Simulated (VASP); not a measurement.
These are revPBE GGA, VASP's PBE PAW potentials (set 64) (plane waves; VASP) values and carry that method's errors.

VASP ran on this input.

INCAR:
```
# general
SYSTEM  = ZnF2
PREC    = Accurate
ENCUT   = 520
LREAL   = F   # projection in real space or not
LASPH   = T   # aspherical one-centre terms

# electronic loop
EDIFF   = 1E-6   # SCF stop (eV)
NELM    = 100   # most electronic steps
ALGO    = Normal   # blocked Davidson
LMAXMIX = 4   # l cut-off of mixed one-centre charges

# smearing
ISMEAR  = 0   # Gaussian
SIGMA   = 0.05

# functional
GGA     = RE

# ions
IBRION  = 2
NSW     = 60   # most ionic steps
ISIF    = 3   # ions, shape and volume
EDIFFG  = -0.02

# output
LWAVE   = F
LCHARG  = F
```

KPOINTS:
```
Automatic mesh
0
gamma
4 4 6
```

POSCAR:
```
ZnF2
1.0
  4.8464371841   0.0000000000   0.0000000000
  0.0000000000   4.8464371841   0.0000000000
  0.0000000000   0.0000000000   3.2125684232
Zn F
2 4
direct
  0.0000000000   0.0000000000   0.0000000000
  0.5000000000   0.5000000000   0.5000000000
  0.3042218571   0.3042218571   0.0000000000
  0.8042218571   0.1957781429   0.5000000000
  0.1957781429   0.8042218571   0.5000000000
  0.6957781429   0.6957781429   1.0000000000
```

POTCAR, in this order: Zn F (PBE.64 set). Program: vasp_std.

The resulting files:

File OUTCAR:
```
 ion  position               nearest neighbor table
   1  0.000  0.000  0.000-   3 2.09   6 2.09   5 2.09   4 2.09   4 2.09   5 2.09
   2  0.500  0.500  0.500-   4 2.09   5 2.09   3 2.09   6 2.09   3 2.09   6 2.09
   3  0.304  0.304  0.000-   1 2.09   2 2.09   2 2.09
   4  0.804  0.196  0.500-   2 2.09   1 2.09   1 2.09
   5  0.196  0.804  0.500-   2 2.09   1 2.09   1 2.09
   6  0.696  0.696  0.000-   1 2.09   2 2.09   2 2.09
  LATTYP: Found a simple tetragonal cell.
 ALAT       =     4.8464371841
 C/A-ratio  =     0.6628721886
 Subroutine PRICEL returns:
 Original cell was already a primitive cell.
 Subroutine GETGRP returns: Found 16 space group operations
The static configuration has the point symmetry D_2h.
 The point group associated with its full space group is D_4h.
The dynamic configuration has the point symmetry D_2h.
 Subroutine INISYM returns: Found 16 space group operations
 Subroutine IBZKPT returns following result:
 Found     24 irreducible k-points:

 Following reciprocal coordinates:
            Coordinates               Weight
  0.000000  0.000000  0.000000      1.000000
  0.250000  0.000000  0.000000      4.000000
  0.500000  0.000000  0.000000      2.000000
  0.250000  0.250000  0.000000      4.000000
  0.500000  0.250000  0.000000      4.000000
  0.500000  0.500000  0.000000      1.000000
  0.000000  0.000000  0.166667      2.000000
  0.250000  0.000000  0.166667      8.000000
  0.500000  0.000000  0.166667      4.000000
  0.250000  0.250000  0.166667      8.000000
  0.500000  0.250000  0.166667      8.000000
  0.500000  0.500000  0.166667      2.000000
  0.000000  0.000000  0.333333      2.000000
  0.250000  0.000000  0.333333      8.000000
  0.500000  0.000000  0.333333      4.000000
  0.250000  0.250000  0.333333      8.000000
  0.500000  0.250000  0.333333      8.000000
  0.500000  0.500000  0.333333      2.000000
  0.000000  0.000000  0.500000      1.000000
  0.250000  0.000000  0.500000      4.000000
  0.500000  0.000000  0.500000      2.000000
  0.250000  0.250000  0.500000      4.000000
  0.500000  0.250000  0.500000      4.000000
  0.500000  0.500000  0.500000      1.000000
   k-points           NKPTS =     24   k-points in BZ     NKDIM =     24   number of bands    NBANDS=     31
   number of dos      NEDOS =    301   number of ions     NIONS =      6
   total plane-waves  NPLWV =  31104
   dimension x,y,z NGX =    36 NGY =   36 NGZ =   24
   dimension x,y,z NGXF=    72 NGYF=   72 NGZF=   48
   ions per type =               2   4
   PREC   = accura    normal or accurate (medium, high low for compatibility)
   ISTART =      0    job   : 0-new  1-cont  2-samecut
   ICHARG =      2    charge: 1-file 2-atom 10-const
   ISPIN  =      1    spin polarized calculation?
   LNONCOLLINEAR =      F non collinear calculations
   LSORBIT =      F    spin-orbit coupling
   INIWAV =      1    electr: 0-lowe 1-rand  2-diag
   ENCUT  =  520.0 eV  38.22 Ry    6.18 a.u.   9.01  9.01  5.97*2*pi/ulx,y,z
   NELM   =    100;   NELMIN=  2; NELMDL= -5     # of ELM steps
   EDIFF  = 0.1E-05   stopping-criterion for ELM
   LREAL  =      F    real-space projection
   NLSPLINE    = F    spline interpolate recip. space projectors
   LMAXMIX     =    4 max onsite mixed and CHGCAR
   VOSKOWN=      0    Vosko Wilk Nusair interpolation
   EDIFFG = -.2E-01   stopping-criterion for IOM
   NSW    =     60    number of steps for IOM
   NBLOCK =      1;   KBLOCK =     60    inner block; outer block
   IBRION =      2    ionic relax: 0-MD 1-quasi-New 2-CG
   NFREE  =      1    steps in history (QN), initial steepest desc. (CG)
   ISIF   =      3    stress and relaxation
   ISYM   =      2    0-nonsym 1-usesym 2-fastsym
   TEIN   =    0.0    initial temperature
   TEBEG  =    0.0;   TEEND  =   0.0 temperature during run
...
```

**OSZICAR**
```
       N       E                     dE             d eps       ncg     rms          rms(c)
DAV:   1     0.611683194254E+03    0.61168E+03   -0.27805E+04  1488   0.225E+03
DAV:   2     0.426136875123E+02   -0.56907E+03   -0.54694E+03  1720   0.536E+02
DAV:   3    -0.232364192837E+02   -0.65850E+02   -0.65502E+02  1740   0.194E+02
DAV:   4    -0.246133564348E+02   -0.13769E+01   -0.13759E+01  1649   0.306E+01
DAV:   5    -0.246269485420E+02   -0.13592E-01   -0.13590E-01  1740   0.289E+00    0.136E+01
DAV:   6    -0.214988569749E+02    0.31281E+01   -0.94697E+00  2318   0.496E+01    0.780E+00
DAV:   7    -0.216502763023E+02   -0.15142E+00   -0.25579E+00  1516   0.112E+01    0.506E+00
DAV:   8    -0.217055099252E+02   -0.55234E-01   -0.88721E-01  2282   0.201E+01    0.221E+00
DAV:   9    -0.216202664752E+02    0.85243E-01   -0.29258E-01  2509   0.165E+01    0.277E-01
DAV:  10    -0.216267210261E+02   -0.64546E-02   -0.81251E-02  2190   0.360E+00    0.311E-01
DAV:  11    -0.216261467048E+02    0.57432E-03   -0.95778E-03  2081   0.184E+00    0.112E-01
DAV:  12    -0.216264251041E+02   -0.27840E-03   -0.24666E-03  1530   0.349E-01    0.440E-02
DAV:  13    -0.216263954121E+02    0.29692E-04   -0.98176E-05  1937   0.278E-01    0.121E-02
DAV:  14    -0.216263947212E+02    0.69093E-06   -0.38984E-05  1801   0.211E-01    0.929E-03
DAV:  15    -0.216263943511E+02    0.37016E-06   -0.20237E-05  2188   0.114E-01    0.312E-03
DAV:  16    -0.216263945324E+02   -0.18133E-06   -0.11885E-06   910   0.195E-02
   1 F= -.21626395E+02 E0= -.21626395E+02  d E =-.216264E+02
       N       E                     dE             d eps       ncg     rms          rms(c)
DAV:   1    -0.216679265743E+02   -0.41532E-01   -0.71810E-01  1880   0.119E+01    0.156E+00
DAV:   2    -0.216314595374E+02    0.36467E-01   -0.14055E-01  1852   0.423E+00    0.448E-01
DAV:   3    -0.216287369591E+02    0.27226E-02   -0.39431E-03  1663   0.216E+00    0.248E-01
DAV:   4    -0.216278876745E+02    0.84928E-03   -0.13223E-03  2398   0.756E-01    0.582E-02
DAV:   5    -0.216278964678E+02   -0.87933E-05   -0.60348E-04  1607   0.269E-01    0.170E-02
DAV:   6    -0.216278948129E+02    0.16549E-05   -0.18040E-05  1717   0.109E-01    0.492E-03
DAV:   7    -0.216278964083E+02   -0.15954E-05   -0.68652E-06  1642   0.220E-02    0.402E-03
DAV:   8    -0.216278962558E+02    0.15245E-06   -0.16116E-06   786   0.992E-03
   2 F= -.21627896E+02 E0= -.21627896E+02  d E =-.150172E-02
       N       E                     dE             d eps       ncg     rms          rms(c)
DAV:   1    -0.216279029951E+02   -0.65868E-05   -0.11905E-04  1880   0.145E-01    0.201E-02
DAV:   2    -0.216278968928E+02    0.61023E-05   -0.23228E-05  1669   0.491E-02    0.570E-03
DAV:   3    -0.216278964662E+02    0.42667E-06   -0.57517E-07   751   0.274E-02
   3 F= -.21627896E+02 E0= -.21627896E+02  d E =-.150193E-02
       N       E                     dE             d eps       ncg     rms          rms(c)
DAV:   1    -0.216284049206E+02   -0.50803E-03   -0.92776E-02  1488   0.237E+00    0.189E-01
DAV:   2    -0.216283623783E+02    0.42542E-04   -0.39509E-03  1747   0.580E-01    0.102E-01
DAV:   3    -0.216281968413E+02    0.16554E-03   -0.10325E-04  2215   0.147E-01    0.362E-02
DAV:   4    -0.216281792391E+02    0.17602E-04   -0.59563E-05  2098   0.826E-02    0.610E-03
DAV:   5    -0.216281803361E+02   -0.10970E-05   -0.12238E-05  1572   0.382E-02    0.321E-03
DAV:   6    -0.216281803824E+02   -0.46376E-07   -0.56318E-07   744   0.159E-02
   4 F= -.21628180E+02 E0= -.21628180E+02  d E =-.283916E-03
```

OUTCAR:
```
------------------------ aborting loop because EDIFF is reached ----------------------------------------
  FORCE on cell =-STRESS in cart. coord.  units (eV):
  Direction    XX          YY          ZZ          XY          YZ          ZX
  --------------------------------------------------------------------------------------
  Total        0.0192173      0.0192173     -0.1112477      0.0000000      0.0000000      0.0000000
  in kB        0.4044984      0.4044984     -2.3416105      0.0000000      0.0000000      0.0000000
  external PRESSURE =      -0.5108712 kB  Pullay stress =       0.0000000 kB
  volume of cell :       76.12
      direct lattice vectors                 reciprocal lattice vectors
     4.864826947  0.000000000  0.000000000     0.205557158 -0.000000000  0.000000000
     0.000000000  4.864826947  0.000000000     0.000000000  0.205557158  0.000000000
     0.000000000  0.000000000  3.216268401     0.000000000  0.000000000  0.310919325
 POSITION                                       TOTAL-FORCE (eV/Angst)
 -----------------------------------------------------------------------------------
      4.86483      0.00000      3.21627        -0.000000      0.000000      0.000000
      2.43241      2.43241      1.60813        -0.000000      0.000000      0.000000
      1.48161      1.48161      3.21627         0.013088      0.013088     -0.000000
      3.91402      0.95080      1.60813         0.013088     -0.013088      0.000000
      0.95080      3.91402      1.60813        -0.013088      0.013088     -0.000000
      3.38322      3.38322      0.00000        -0.013088     -0.013088      0.000000
 -----------------------------------------------------------------------------------
    total drift:                                0.000000      0.000000      0.000000
  FREE ENERGIE OF THE ION-ELECTRON SYSTEM (eV)
  ---------------------------------------------------
  free  energy   TOTEN  =       -21.6281803824 eV

  energy  without entropy=      -21.6281803824  energy(sigma->0) =      -21.62818038

 reached required accuracy - stopping structural energy minimisation
```
(Selected blocks of OUTCAR.)

**CONTCAR**
```
ZnF2
   1.00000000000000
     4.8648269474830261    0.0000000000000000    0.0000000000000000
     0.0000000000000000    4.8648269474830261    0.0000000000000000
     0.0000000000000000    0.0000000000000000    3.2162684006529370
  Zn              F
     2     4
Direct
     1.0000000000000000    0.0000000000000000    1.0000000000000000
     0.5000000000000000    0.5000000000000000    0.5000000000000000
     0.3045555291552746    0.3045555291552746    1.0000000000000000
     0.8045555291552746    0.1954444708447254    0.5000000000000000
     0.1954444708447254    0.8045555291552746    0.5000000000000000
     0.6954444708447254    0.6954444708447254    0.0000000000000000
```

The compound is ZnF2 in the rutile structure. This run relaxes it. Symmetry was kept, so distortions that lower it aren't found. The start is the result of an earlier pass.
